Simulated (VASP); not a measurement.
Question: What does PBE GGA, VASP's PBE PAW potentials (set 64) (VASP) give for Al3Ni2 (sg164)?

Answer: 
- space group = P-3m1 (164)
- cell = a = b = 4.037 Å, c = 4.918 Å, α = β = 90.00°, γ = 120.00°
- volume per atom = 13.88 Å³/atom
- cell moment = 0.00 μB
- density = 4.75 g/cm³

The compound is Al3Ni2 in the sg164 structure. It was relaxed first. Symmetry was kept, so distortions that lower it aren't found.
